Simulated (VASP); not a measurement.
# Li3Sm (Fm-3m) in VASP: single point with PBE

Aim: the single point of Li3Sm with PBE.

Everything below comes from runs of VASP 6.6.1. Logs are shortened: lines on timing, memory, paths and dates and some standing lists are left out, and cuts for length are marked.

### Step 1. Starting point

It takes space group Fm-3m (No. 225, cubic). The conventional cell has a = 6.728 Å, b = 6.728 Å, c = 6.728 Å, α = 90.00°, β = 90.00°, γ = 90.00°. Around Sm (site symmetry m-3m) lie 8 Li at 2.91 Å. Li (site symmetry -43m) is surrounded by 4 Li at 2.91 Å and 4 Sm at 2.91 Å. Li (site symmetry m-3m) has 8 Li at 2.91 Å as nearest neighbours.

The cell was built by a generator and needn't be a form met in nature.

### Step 2. Single point, PBE, collinear spin, twin_end start

The input, INCAR:

```
SYSTEM = Li3Sm
PREC = Accurate ; ENCUT = 520
EDIFF = 1E-7 ; ISMEAR = -1
SIGMA = 0.1 ; LREAL = .False.
LASPH = .True. ; NELM = 150
ALGO = Normal ; ISIF = 2
LWAVE = .False. ; LCHARG = .True.
ISPIN = 2 ; MAGMOM = 6.5 6.5 0.31 0.31 0.31 0.31 0.19 0.19
LORBIT = 11 ; LMAXMIX = 6
GGA = PE ; LELF = .True.
LVHAR = .True. ; NBANDS = 39
```

The input, KPOINTS:

```
regular mesh
0
Gamma
  5 5 5
  0 0 0
```

The input, POSCAR:

```
Li3Sm
1.0
    3.3640481300      3.3640481300      6.7280962500
    6.7280962500      3.3640481300      3.3640481300
    3.3640481300      6.7280962500      3.3640481300
Sm Li
2 6
Direct
    0.0000000000      0.0000000000      0.0000000000
    0.5000000000      0.5000000000      0.5000000000
    0.1250000000      0.1250000000      0.1250000000
    0.6250000000      0.6250000000      0.6250000000
    0.3750000000      0.3750000000      0.3750000000
    0.8750000000      0.8750000000      0.8750000000
    0.2500000000      0.2500000000      0.2500000000
    0.7500000000      0.7500000000      0.7500000000
```

Potentials or basis: VASP PAW PBE potentials, release 64 (Sm, Li_sv).

Launch:

```console
cat potpaw_PBE.64/Sm/POTCAR potpaw_PBE.64/Li_sv/POTCAR > POTCAR
mpirun -np 1 vasp_std > vasp.out
```

OUTCAR:

```text
SYSTEM = Li3Sm
   PREC = Accurate
   ENCUT = 520
   EDIFF = 1E-7
   ISMEAR = -1
   LREAL = .False.
   LASPH = .True.
   NELM = 150
   ISIF = 2
   ISPIN = 2
   LORBIT = 11
   GGA = PE

 ion  position               nearest neighbor table
   1  0.000  0.000  0.000-   4 2.91   4 2.91   5 2.91   5 2.91   4 2.91   5 2.91   6 2.91   3 2.91

   2  0.500  0.500  0.500-   3 2.91   3 2.91   6 2.91   6 2.91   3 2.91   6 2.91   5 2.91   4 2.91

   3  0.125  0.125  0.125-   2 2.91   2 2.91   2 2.91   1 2.91
   4  0.625  0.625  0.625-   1 2.91   1 2.91   1 2.91   2 2.91
   5  0.375  0.375  0.375-   1 2.91   1 2.91   1 2.91   2 2.91
   6  0.875  0.875  0.875-   2 2.91   2 2.91   2 2.91   1 2.91
   7  0.250  0.250  0.250-
   8  0.750  0.750  0.750-

  LATTYP: Found a trigonal (rhomboedric) cell.
 ALAT       =     8.2402013805
 COS(alpha) =     0.8333333340

  Lattice vectors:

 A1 = (   3.3640481300,   3.3640481300,   6.7280962500)
 A2 = (   6.7280962500,   3.3640481300,   3.3640481300)
 A3 = (   3.3640481300,   6.7280962500,   3.3640481300)

Analysis of symmetry for initial positions (statically):
=====================================================================
 Subroutine PRICEL returns following result:

  LATTYP: Found a face centered cubic cell.
 ALAT       =     6.7280962400
[... 12 lines left out ...]
 Subroutine GETGRP returns: Found 12 space group operations
 (whereof 12 operations were pure point group operations)
 out of a pool of 12 trial point group operations.

The static configuration has the point symmetry D_3d.

Analysis of symmetry for dynamics (positions and initial velocities):
=====================================================================
 Subroutine PRICEL returns following result:

  LATTYP: Found a face centered cubic cell.
 ALAT       =     6.7280962400
[... 12 lines left out ...]
 Subroutine GETGRP returns: Found 12 space group operations
 (whereof 12 operations were pure point group operations)
 out of a pool of 12 trial point group operations.

The dynamic configuration has the point symmetry D_3d.

Analysis of structural, dynamic, and magnetic symmetry:
=====================================================================
 Subroutine PRICEL returns following result:

  LATTYP: Found a face centered cubic cell.
 ALAT       =     6.7280962400
[... 12 lines left out ...]
 Subroutine GETGRP returns: Found 12 space group operations
 (whereof 12 operations were pure point group operations)
 out of a pool of 12 trial point group operations.

The overall configuration has the point symmetry D_3d.

[... 142 lines left out ...]

  energy without entropy =      -27.49793440  energy(sigma->0) =      -27.76049871

 E-fermi :   2.3628     XC(G=0):  -8.7515

 val. band max:        2.3548077533   @ k =   0.4000   0.4000   0.2000
 cond. band min:       2.3667766318   @ k =  -0.4000   0.4000   0.4000
 fundamental gap:      0.0119688785
 Fermi energy:         2.3627987936

 spin component 1

 k-point     1 :       0.0000    0.0000    0.0000
  band No.  band energies     occupation
      1     -43.9183      1.00000
      2     -43.9137      1.00000
      3     -43.9136      1.00000
      4     -43.9101      1.00000
      5     -43.2428      1.00000
      6     -43.2426      1.00000
[... 749 lines left out ...]
     36       2.7621      0.01810
     37       2.7861      0.01431
 Fermi energy:         2.3627987936

 spin component 2

 k-point     1 :       0.0000    0.0000    0.0000
  band No.  band energies     occupation
      1     -43.7844      1.00000
      2     -43.7803      1.00000
      3     -43.7803      1.00000
      4     -43.7771      1.00000
      5     -43.1971      1.00000
      6     -43.1970      1.00000
[... 749 lines left out ...]
     36       6.2007      0.00000
     37       6.2333      0.00000
 [bands above 37 left out]

------------------------ aborting loop because EDIFF is reached ----------------------------------------

  FORCE on cell =-STRESS in cart. coord.  units (eV):
  Direction    XX          YY          ZZ          XY          YZ          ZX
  --------------------------------------------------------------------------------------
  -------------------------------------------------------------------------------------
  Total        7.4009558      7.4009558      7.4009558      0.0135900      0.0135900      0.0135900
  in kB       77.8667062     77.8667062     77.8667062      0.1429824      0.1429824      0.1429824
  external PRESSURE =      77.8667062 kB  Pullay stress =       0.0000000 kB

 VOLUME and BASIS-vectors are now :
 -----------------------------------------------------------------------------
  energy-cutoff  :      520.00
  volume of cell :      152.28
      direct lattice vectors                 reciprocal lattice vectors
     3.364048130  3.364048130  6.728096250    -0.074315227 -0.074315227  0.222945681
     6.728096250  3.364048130  3.364048130     0.222945681 -0.074315227 -0.074315227
     3.364048130  6.728096250  3.364048130    -0.074315227  0.222945681 -0.074315227

 POSITION                                       TOTAL-FORCE (eV/Angst)
 -----------------------------------------------------------------------------------
      0.00000      0.00000      0.00000         0.000000     -0.000000      0.000000
      6.72810      6.72810      6.72810         0.000000     -0.000000      0.000000
      1.68202      1.68202      1.68202         0.002394      0.002394      0.002394
      8.41012      8.41012      8.41012         0.002394      0.002394      0.002394
      5.04607      5.04607      5.04607        -0.002394     -0.002394     -0.002394
     11.77417     11.77417     11.77417        -0.002394     -0.002394     -0.002394
      3.36405      3.36405      3.36405         0.000000     -0.000000      0.000000
     10.09214     10.09214     10.09214         0.000000      0.000000      0.000000
 -----------------------------------------------------------------------------------
    total drift:                               -0.000000     -0.000000      0.000000

  FREE ENERGIE OF THE ION-ELECTRON SYSTEM (eV)
  ---------------------------------------------------
  free  energy   TOTEN  =       -28.0230630208 eV

  energy  without entropy=      -27.4979344042  energy(sigma->0) =      -27.76049871

 total charge

# of ion       s       p       d       f       tot
--------------------------------------------------
    1        2.066   5.628   0.490   5.512  13.695
    2        2.066   5.628   0.490   5.512  13.695
    3        2.047   0.074   0.000   0.000   2.121
    4        2.047   0.074   0.000   0.000   2.121
    5        2.047   0.074   0.000   0.000   2.121
    6        2.047   0.074   0.000   0.000   2.121
    7        2.048   0.059   0.000   0.000   2.107
    8        2.048   0.059   0.000   0.000   2.107
--------------------------------------------------
tot         16.416  11.668   0.980  11.024  40.088

 magnetization (x)

# of ion       s       p       d       f       tot
--------------------------------------------------
    1       -0.011  -0.046   0.355   5.507   5.804
    2       -0.011  -0.046   0.355   5.507   5.804
    3        0.024   0.037   0.000   0.000   0.061
    4        0.024   0.037   0.000   0.000   0.061
    5        0.024   0.037   0.000   0.000   0.061
    6        0.024   0.037   0.000   0.000   0.061
    7       -0.001   0.032   0.000   0.000   0.031
    8       -0.001   0.032   0.000   0.000   0.031
--------------------------------------------------
tot          0.071   0.119   0.709  11.014  11.913
```

OSZICAR:

```text
N       E                     dE             d eps       ncg     rms          rms(c)
DAV:   1     0.440338899744E+03    0.44034E+03   -0.18400E+04  4073   0.398E+03
DAV:   2     0.932028517418E+02   -0.34714E+03   -0.30957E+03  4126   0.585E+02
[... 23 lines left out ...]
DAV:  26    -0.280230549860E+02   -0.24236E-06   -0.16329E-05  5762   0.371E-02    0.153E-01
DAV:  27    -0.280230559305E+02   -0.94441E-06   -0.36031E-06  5072   0.484E-02    0.959E-02
DAV:  28    -0.280230618563E+02   -0.59259E-05   -0.69627E-06  5129   0.456E-02    0.806E-03
DAV:  29    -0.280230628297E+02   -0.97333E-06   -0.33571E-06  4944   0.157E-02    0.174E-02
DAV:  30    -0.280230630253E+02   -0.19561E-06   -0.10594E-06  3874   0.649E-03    0.138E-02
DAV:  31    -0.280230630208E+02    0.45184E-08   -0.54790E-08  2966   0.452E-03
   1 F= -.28023063E+02 E0= -.27760499E+02  d E =-.525129E+00  mag=    15.7120
```

It took 25 min on 1 thread of Intel Xeon Platinum 8488C (Sapphire Rapids), shared host; peak memory 0.85 GiB.

Results:

- Free energy: -28.0231 eV
- Band gap on the k mesh: none (metal or under the smearing width)
- Net moment: 15.71 μB per cell
- Site moments: Sm +5.80; Li +0.06, +0.03 μB
- Valence electrons inside the program's atomic spheres: Sm 13.70; Li 2.12, 2.11

Caveat: the cutoff is under 1.25 times the usual one of these potentials, so pressure, stress and relaxed cells hold a basis-set (Pulay) error; the magnetic or orbital state may not be the lowest; spin-orbit coupling is left out, which moves the levels of the heavy elements; without U or exact exchange the f levels are misplaced, which can close gaps and shift moments and volumes.
